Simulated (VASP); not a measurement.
Level of theory: PBE GGA with D3 dispersion (Becke-Johnson damping), VASP's PBE PAW potentials (set 64) (plane waves; VASP).

VASP ran on this input.

File POSCAR:
```
ZrSe2
1.0
  1.8502405971  -3.2047109402   0.0000000000
  1.8502405971   3.2047109402   0.0000000000
  0.0000000000   0.0000000000   5.9796683692
Zr Se
1 2
Cart
  1.8502405971   3.2047109402   0.0000000000
  1.8502405971   1.0682391165   1.5839759654
  1.8502405971  -1.0682391165   4.3956924038
```

INCAR:
```
! general
SYSTEM =ZrSe2
PREC   =Accurate
ENCUT  =520   ! plane-wave cut-off (eV)
LREAL  =.FALSE.   ! projection in real space or not
LASPH  =.TRUE.   ! aspherical one-centre terms

! electronic loop
EDIFF  =1E-7   ! SCF stop (eV)
NELM   =100   ! most electronic steps
ALGO   =Normal   ! blocked Davidson
LMAXMIX=4

! smearing
ISMEAR =1   ! Methfessel-Paxton
SIGMA  =0.1   ! width (eV)

! functional
GGA    =PE   ! PBE
IVDW   =12

! ions
IBRION =2   ! conjugate gradients
NSW    =30   ! most ionic steps
ISIF   =4
EDIFFG =-0.01

! output
LWAVE  =.FALSE.
LCHARG =.FALSE.
```

File KPOINTS:
```
Automatic mesh
0
Gamma
9 9 5
0 0 0
```

POTCAR, in this order: Zr_sv Se (PBE.64 set). Program: vasp_std.

The run wrote:

### OUTCAR
```
 ion  position               nearest neighbor table
   1  0.000  0.000  0.000-   2 2.66   3 2.66   3 2.66   2 2.66   3 2.66   2 2.66
   2  0.333  0.667  0.265-   1 2.66   1 2.66   1 2.66
   3  0.667  0.333  0.735-   1 2.66   1 2.66   1 2.66
  LATTYP: Found a hexagonal cell.
 ALAT       =     3.7004813845
 C/A-ratio  =     1.6159163492
 Subroutine PRICEL returns:
 Original cell was already a primitive cell.
 Subroutine GETGRP returns: Found 12 space group operations
The static configuration has the point symmetry D_3d.
The dynamic configuration has the point symmetry D_3d.
 Subroutine INISYM returns: Found 12 space group operations
 Subroutine IBZKPT returns following result:
 Found     50 irreducible k-points:

 Following reciprocal coordinates:
            Coordinates               Weight
  0.000000  0.000000  0.000000      1.000000
  0.111111  0.000000  0.000000      6.000000
  0.222222 -0.000000  0.000000      6.000000
  0.333333 -0.000000  0.000000      6.000000
  0.444444 -0.000000  0.000000      6.000000
  0.111111  0.111111  0.000000      6.000000
  0.222222  0.111111  0.000000     12.000000
...
```

**OSZICAR**
```
       N       E                     dE             d eps       ncg     rms          rms(c)
DAV:   1     0.173852091905E+03    0.17385E+03   -0.12028E+04  1600   0.138E+03
DAV:   2    -0.114497225535E+02   -0.18530E+03   -0.18323E+03  2088   0.311E+02
DAV:   3    -0.207132906921E+02   -0.92636E+01   -0.92452E+01  2840   0.641E+01
DAV:   4    -0.208843480053E+02   -0.17106E+00   -0.17103E+00  2064   0.797E+00
DAV:   5    -0.208877314478E+02   -0.33834E-02   -0.33834E-02  2560   0.847E-01    0.148E+01
DAV:   6    -0.195360433174E+02    0.13517E+01   -0.66666E+00  1880   0.139E+01    0.617E+00
DAV:   7    -0.194697002915E+02    0.66343E-01   -0.51256E-01  1984   0.424E+00    0.279E+00
DAV:   8    -0.194704603222E+02   -0.76003E-03   -0.97525E-02  2272   0.197E+00    0.573E-01
DAV:   9    -0.194713014569E+02   -0.84113E-03   -0.12014E-02  1912   0.864E-01    0.208E-01
DAV:  10    -0.194715068375E+02   -0.20538E-03   -0.84220E-04  2576   0.237E-01    0.819E-02
DAV:  11    -0.194714867208E+02    0.20117E-04   -0.56515E-05  2072   0.455E-02    0.253E-02
DAV:  12    -0.194714992704E+02   -0.12550E-04   -0.23947E-05  1880   0.406E-02    0.568E-03
DAV:  13    -0.194714995447E+02   -0.27432E-06   -0.10584E-06  2456   0.659E-03    0.280E-03
DAV:  14    -0.194714995528E+02   -0.80402E-08   -0.60341E-07  1976   0.514E-03
   1 F= -.20725082E+02 E0= -.20725081E+02  d E =-.207251E+02
       N       E                     dE             d eps       ncg     rms          rms(c)
DAV:   1    -0.194773541265E+02   -0.58546E-02   -0.48363E-01  1600   0.349E+00    0.401E-01
DAV:   2    -0.194786676619E+02   -0.13135E-02   -0.19139E-02  1976   0.714E-01    0.164E-01
DAV:   3    -0.194786123262E+02    0.55336E-04   -0.26753E-04  2248   0.105E-01    0.966E-02
DAV:   4    -0.194786014717E+02    0.10854E-04   -0.12976E-04  1952   0.670E-02    0.113E-02
DAV:   5    -0.194785990891E+02    0.23826E-05   -0.15524E-05  1872   0.243E-02    0.847E-03
DAV:   6    -0.194785983273E+02    0.76181E-06   -0.29966E-06  2064   0.100E-02    0.436E-03
DAV:   7    -0.194785981710E+02    0.15630E-06   -0.45686E-07  1880   0.426E-03    0.884E-04
DAV:   8    -0.194785982077E+02   -0.36663E-07   -0.10367E-08   904   0.756E-04
   2 F= -.20732625E+02 E0= -.20732588E+02  d E =-.754326E-02
       N       E                     dE             d eps       ncg     rms          rms(c)
DAV:   1    -0.194792490455E+02   -0.65087E-03   -0.37672E-01  1600   0.308E+00    0.351E-01
DAV:   2    -0.194802960753E+02   -0.10470E-02   -0.15058E-02  1984   0.631E-01    0.142E-01
DAV:   3    -0.194802531861E+02    0.42889E-04   -0.20273E-04  2256   0.923E-02    0.835E-02
DAV:   4    -0.194802437257E+02    0.94604E-05   -0.10258E-04  1984   0.594E-02    0.976E-03
DAV:   5    -0.194802418531E+02    0.18726E-05   -0.13100E-05  1800   0.223E-02    0.769E-03
DAV:   6    -0.194802412916E+02    0.56151E-06   -0.21631E-06  2080   0.835E-03    0.414E-03
DAV:   7    -0.194802411360E+02    0.15555E-06   -0.39691E-07  1752   0.395E-03    0.943E-04
DAV:   8    -0.194802411670E+02   -0.30996E-07   -0.10326E-08   904   0.736E-04
   3 F= -.20734643E+02 E0= -.20734583E+02  d E =-.956143E-02
       N       E                     dE             d eps       ncg     rms          rms(c)
DAV:   1    -0.194833246202E+02   -0.30835E-02   -0.16267E-01  1600   0.318E+00    0.278E-01
DAV:   2    -0.194812340802E+02    0.20905E-02   -0.11505E-02  1936   0.648E-01    0.144E-01
DAV:   3    -0.194808981013E+02    0.33598E-03   -0.85760E-04  2032   0.198E-01    0.648E-02
DAV:   4    -0.194808066548E+02    0.91447E-04   -0.26564E-04  2120   0.121E-01    0.201E-02
DAV:   5    -0.194808071840E+02   -0.52917E-06   -0.24873E-05  1792   0.348E-02    0.835E-03
DAV:   6    -0.194808071060E+02    0.77944E-07   -0.16213E-06  2280   0.788E-03    0.463E-03
DAV:   7    -0.194808071935E+02   -0.87479E-07   -0.48322E-07  1784   0.442E-03
   4 F= -.20735457E+02 E0= -.20735398E+02  d E =-.813850E-03
       N       E                     dE             d eps       ncg     rms          rms(c)
DAV:   1    -0.194817170160E+02   -0.90991E-03   -0.59781E-02  1600   0.193E+00    0.169E-01
DAV:   2    -0.194809518940E+02    0.76512E-03   -0.41972E-03  1936   0.394E-01    0.871E-02
DAV:   3    -0.194808281412E+02    0.12375E-03   -0.31417E-04  2032   0.120E-01    0.392E-02
DAV:   4    -0.194807946611E+02    0.33480E-04   -0.97244E-05  2136   0.735E-02    0.122E-02
DAV:   5    -0.194807947633E+02   -0.10219E-06   -0.92892E-06  1792   0.211E-02    0.509E-03
DAV:   6    -0.194807947202E+02    0.43022E-07   -0.61649E-07  2176   0.487E-03
   5 F= -.20735594E+02 E0= -.20735540E+02  d E =-.951025E-03
```

File OUTCAR:
```
------------------------ aborting loop because EDIFF is reached ----------------------------------------
 Edisp (eV)   -1.25480
  FORCE on cell =-STRESS in cart. coord.  units (eV):
  Direction    XX          YY          ZZ          XY          YZ          ZX
  --------------------------------------------------------------------------------------
  Total       0.45994     0.45994     0.45660     0.00000     0.00000     0.00000
  in kB      10.39175    10.39176    10.31623     0.00000     0.00000     0.00000
  external pressure =       10.37 kB  Pullay stress =        0.00 kB
  volume of cell :       70.91
      direct lattice vectors                 reciprocal lattice vectors
     1.857184295 -3.216737806 -0.000000000     0.269224762 -0.155436977 -0.000000000
     1.857184295  3.216737806 -0.000000000     0.269224762  0.155436977  0.000000000
     0.000000000 -0.000000000  5.935037970     0.000000000 -0.000000000  0.168490919
  FREE ENERGIE OF THE ION-ELECTRON SYSTEM (eV)
  ---------------------------------------------------
  free  energy   TOTEN  =       -20.7355944667 eV

  energy  without entropy=      -20.7354316955  energy(sigma->0) =      -20.73554021

 reached required accuracy - stopping structural energy minimisation
```
(Selected blocks of OUTCAR.)

File CONTCAR:
```
ZrSe2
   1.00000000000000
     1.8571842954172360   -3.2167378056568348   -0.0000000000000000
     1.8571842954172360    3.2167378056568348   -0.0000000000000000
     0.0000000000000000   -0.0000000000000000    5.9350379699221945
  Zr              Se
     1     2
Direct
     0.0000000000000000    0.0000000000000000    0.0000000000000000
     0.3333330000000032    0.6666669999999968    0.2702667636484520
     0.6666669999999968    0.3333330000000032    0.7297332363515479
```

The compound is ZrSe2 in the 1T layered structure. This cell is one point of a volume scan, at 0.97 of the reference volume. Symmetry was kept, so distortions that lower it aren't found.
